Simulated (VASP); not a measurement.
Output of a VASP run:

**OSZICAR**
```
       N       E                     dE             d eps       ncg     rms          rms(c)
DAV:   1     0.171471151056E+03    0.17147E+03   -0.10243E+04  2496   0.164E+03
DAV:   2    -0.122899422327E+02   -0.18376E+03   -0.17640E+03  2764   0.533E+02
DAV:   3    -0.235743881162E+02   -0.11284E+02   -0.10569E+02  3684   0.105E+02
DAV:   4    -0.242687617756E+02   -0.69437E+00   -0.68614E+00  3692   0.256E+01
DAV:   5    -0.243013922328E+02   -0.32630E-01   -0.32562E-01  3920   0.479E+00    0.132E+01
DAV:   6    -0.206654397077E+02    0.36360E+01   -0.19130E+01  3848   0.389E+01    0.391E+00
DAV:   7    -0.205446691260E+02    0.12077E+00   -0.73876E-01  3556   0.941E+00    0.235E+00
DAV:   8    -0.205435084457E+02    0.11607E-02   -0.11557E-01  3336   0.374E+00    0.646E-01
DAV:   9    -0.205408268475E+02    0.26816E-02   -0.23540E-02  3452   0.118E+00    0.308E-01
DAV:  10    -0.205411565896E+02   -0.32974E-03   -0.14249E-03  3664   0.490E-01    0.123E-01
DAV:  11    -0.205410603402E+02    0.96249E-04   -0.62776E-04  3044   0.190E-01    0.251E-02
DAV:  12    -0.205410603158E+02    0.24366E-07   -0.38780E-05  3652   0.907E-02    0.724E-03
DAV:  13    -0.205410599308E+02    0.38504E-06   -0.12415E-06  2292   0.105E-02
   1 F= -.19158212E+02 E0= -.19157923E+02  d E =-.191582E+02
       N       E                     dE             d eps       ncg     rms          rms(c)
DAV:   1    -0.207699207089E+02   -0.22886E+00   -0.11376E+01  2604   0.548E+01    0.503E+00
DAV:   2    -0.204868692517E+02    0.28305E+00   -0.89022E-01  3012   0.149E+01    0.171E+00
DAV:   3    -0.204334150781E+02    0.53454E-01   -0.25319E-01  4120   0.535E+00    0.670E-01
DAV:   4    -0.204390485326E+02   -0.56335E-02   -0.14411E-02  3560   0.102E+00    0.379E-01
DAV:   5    -0.204436124865E+02   -0.45640E-02   -0.14753E-02  4256   0.110E+00    0.361E-01
DAV:   6    -0.204450102460E+02   -0.13978E-02   -0.20603E-03  4580   0.420E-01    0.139E-01
DAV:   7    -0.204449110954E+02    0.99151E-04   -0.47274E-04  3276   0.226E-01    0.309E-02
DAV:   8    -0.204449005289E+02    0.10566E-04   -0.51461E-05  4144   0.772E-02    0.123E-02
DAV:   9    -0.204449008929E+02   -0.36399E-06   -0.59093E-06  3020   0.304E-02
   2 F= -.19131838E+02 E0= -.19131533E+02  d E =0.263740E-01
       N       E                     dE             d eps       ncg     rms          rms(c)
DAV:   1    -0.206794406530E+02   -0.23454E+00   -0.55945E+00  2640   0.389E+01    0.326E+00
DAV:   2    -0.205505489205E+02    0.12889E+00   -0.52136E-01  3172   0.111E+01    0.124E+00
DAV:   3    -0.205213855367E+02    0.29163E-01   -0.93488E-02  4312   0.331E+00    0.330E-01
DAV:   4    -0.205230066585E+02   -0.16211E-02   -0.12491E-02  4376   0.970E-01    0.289E-01
DAV:   5    -0.205254075784E+02   -0.24009E-02   -0.35328E-03  4640   0.453E-01    0.110E-01
DAV:   6    -0.205257843692E+02   -0.37679E-03   -0.14346E-03  3984   0.331E-01    0.678E-02
DAV:   7    -0.205257634975E+02    0.20872E-04   -0.38432E-04  3860   0.207E-01    0.177E-02
DAV:   8    -0.205257590113E+02    0.44863E-05   -0.12310E-05  2924   0.440E-02    0.366E-03
DAV:   9    -0.205257603485E+02   -0.13372E-05   -0.16293E-06  2436   0.968E-03    0.268E-03
DAV:  10    -0.205257604547E+02   -0.10616E-06   -0.25057E-07  1476   0.726E-03
   3 F= -.19163606E+02 E0= -.19163310E+02  d E =-.539416E-02
```

OUTCAR:
```
------------------------ aborting loop because EDIFF is reached ----------------------------------------
  FORCE on cell =-STRESS in cart. coord.  units (eV):
  Direction    XX          YY          ZZ          XY          YZ          ZX
  --------------------------------------------------------------------------------------
  Total        1.3506757      1.3506757      1.3506757      0.0000000      0.0000000      0.0000000
  in kB       99.1573096     99.1573096     99.1573096      0.0000000      0.0000000      0.0000000
  external PRESSURE =      -0.8426904 kB  Pullay stress =     100.0000000 kB
  volume of cell :       21.82
      direct lattice vectors                 reciprocal lattice vectors
     0.000000000  2.218037995  2.218037995    -0.225424452  0.225424452  0.225424452
     2.218037995 -0.000000000  2.218037995     0.225424452 -0.225424452  0.225424452
     2.218037995  2.218037995  0.000000000     0.225424452  0.225424452 -0.225424452
  FREE ENERGIE OF THE ION-ELECTRON SYSTEM (eV)
  ---------------------------------------------------
  free  energy   TOTEN  =       -20.5257604547 eV

  energy  without entropy=      -20.5248735470  energy(sigma->0) =      -20.52546482
  enthalpy is  TOTEN    =       -19.1636059922 eV   P V=        1.3621544624

 reached required accuracy - stopping structural energy minimisation
```
(Selected blocks of OUTCAR.)

### POSCAR
```
NbC
1
    0.0000000000     2.2292136227     2.2292136227
    2.2292136227     0.0000000000     2.2292136227
    2.2292136227     2.2292136227     0.0000000000
Nb C
1 1
Direct
  0.0000000000   0.0000000000   0.0000000000
  0.5000000000   0.5000000000   0.5000000000
```

Q: Reconstruct the remaining input files.

A: Several could match; the one computed here: the input of the run itself, PBE GGA, plane waves, VASP's PBE PAW potentials (set 64).

**INCAR**
```
ALGO = Normal
EDIFF = 1E-6
EDIFFG = -0.02
ENCUT = 620
GGA = PE
IBRION = 2
ISIF = 3
ISMEAR = 1
LASPH = .True.
LCHARG = .False.
LMAXMIX = 4
LREAL = .False.
LWAVE = .False.
NELM = 100
NSW = 40
PREC = Accurate
PSTRESS = 100
SIGMA = 0.1
SYSTEM = NbC
```

KPOINTS:
```
Regular mesh
0
Gamma
 14 14 14
```

POTCAR, in this order: Nb_sv C (PBE.64 set). Program: vasp_std.

The compound is NbC in the rock salt structure. This run relaxes it under an external pressure of 10 GPa. Symmetry was kept, so distortions that lower it aren't found. The electron count is odd and the run is not spin-polarised, which forces a metal.
